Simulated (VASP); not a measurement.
These are PBE GGA with spin-orbit coupling, VASP's PBE PAW potentials (set 64) (plane waves; VASP) values and carry that method's errors.

A VASP calculation is set up with these files.

### INCAR
```
SYSTEM=Cu3Au
PREC=Accurate; ENCUT=400; LREAL=.False.
LASPH=.True.
EDIFF=1E-6; NELM=100; ALGO=Normal
LMAXMIX=6
ISMEAR=1; SIGMA=0.1
GGA=PE; GGA_COMPAT=.False.
MAGMOM=12*0; LSORBIT=.True.
ISIF=2
LWAVE=.False.; LCHARG=.False.
```

File KPOINTS:
```
Regular mesh
0
G
  7 7 7
0 0 0
```

File POSCAR:
```
Cu3Au
1
    3.7500000000     0.0000000000     0.0000000000
    0.0000000000     3.7500000000     0.0000000000
    0.0000000000     0.0000000000     3.7500000000
Cu Au
3 1
Direct
  0.0000000000   0.5000000000   0.5000000000
  0.5000000000   0.0000000000   0.5000000000
  0.5000000000   0.5000000000   0.0000000000
  0.0000000000   0.0000000000   0.0000000000
```

POTCAR, in this order: Cu Au (PBE.64 set). Program: vasp_ncl.

Output

OSZICAR:
```
       N       E                     dE             d eps       ncg     rms          rms(c)
DAV:   1     0.414838835128E+03    0.41484E+03   -0.16229E+04  2088   0.227E+03
DAV:   2     0.465104472753E+02   -0.36833E+03   -0.35582E+03  2088   0.496E+02
DAV:   3    -0.141578047895E+02   -0.60668E+02   -0.56647E+02  2348   0.232E+02
DAV:   4    -0.175516620937E+02   -0.33939E+01   -0.33348E+01  2976   0.682E+01
DAV:   5    -0.176002976623E+02   -0.48636E-01   -0.48595E-01  3132   0.777E+00    0.164E+01
DAV:   6    -0.160087611949E+02    0.15915E+01   -0.26022E+01  2440   0.117E+02    0.767E+00
DAV:   7    -0.149338456160E+02    0.10749E+01   -0.64447E+00  2552   0.863E+01    0.512E+00
DAV:   8    -0.149296266947E+02    0.42189E-02   -0.56667E-01  3088   0.955E+00    0.357E+00
DAV:   9    -0.149846498625E+02   -0.55023E-01   -0.58671E-01  3296   0.186E+01    0.348E+00
DAV:  10    -0.148971594133E+02    0.87490E-01   -0.35897E-01  3432   0.174E+01    0.285E-01
DAV:  11    -0.149009285994E+02   -0.37692E-02   -0.43635E-02  2756   0.211E+00    0.366E-01
DAV:  12    -0.149005216385E+02    0.40696E-03   -0.98575E-04  3232   0.513E-01    0.148E-01
DAV:  13    -0.149004652652E+02    0.56373E-04   -0.74333E-04  2996   0.319E-01    0.194E-02
DAV:  14    -0.149004768655E+02   -0.11600E-04   -0.10932E-04  2632   0.133E-01    0.201E-02
DAV:  15    -0.149004738764E+02    0.29892E-05   -0.35726E-06  2148   0.390E-02    0.155E-02
DAV:  16    -0.149004712683E+02    0.26081E-05   -0.57377E-06  2748   0.468E-02    0.553E-03
DAV:  17    -0.149004713292E+02   -0.60927E-07   -0.19315E-06  1468   0.145E-02
   1 F= -.14900471E+02 E0= -.14899468E+02  d E =-.300896E-02  mag=    -0.0000     0.0000    -0.0000
```

OUTCAR:
```
------------------------ aborting loop because EDIFF is reached ----------------------------------------
  FORCE on cell =-STRESS in cart. coord.  units (eV):
  Direction    XX          YY          ZZ          XY          YZ          ZX
  --------------------------------------------------------------------------------------
  Total        0.9529351      0.9529351      0.9529351     -0.0000000      0.0000000     -0.0000000
  in kB       28.9521028     28.9521028     28.9521028     -0.0000000      0.0000000     -0.0000000
  external PRESSURE =      28.9521028 kB  Pullay stress =       0.0000000 kB
  volume of cell :       52.73
      direct lattice vectors                 reciprocal lattice vectors
     3.750000000  0.000000000  0.000000000     0.266666667  0.000000000  0.000000000
     0.000000000  3.750000000  0.000000000     0.000000000  0.266666667  0.000000000
     0.000000000  0.000000000  3.750000000     0.000000000  0.000000000  0.266666667
  FREE ENERGIE OF THE ION-ELECTRON SYSTEM (eV)
  ---------------------------------------------------
  free  energy   TOTEN  =       -14.9004713292 eV

  energy  without entropy=      -14.8974623696  energy(sigma->0) =      -14.89946834

 Ion:    1  E_soc:     -0.0144820

 Ion:    2  E_soc:     -0.0144820

 Ion:    3  E_soc:     -0.0144820

 Ion:    4  E_soc:     -0.6249529
```
(Selected blocks of OUTCAR.)

The compound is Cu3Au in the L1_2 structure. The cell was not relaxed at this level. The run is one of a series of settings (GGA_COMPAT = .FALSE., LSORBIT = .TRUE., MAGMOM = 0 0 0 0 0 0 0 0 0 0 0 0, program vasp_ncl against the base run), some of them coarse on purpose.
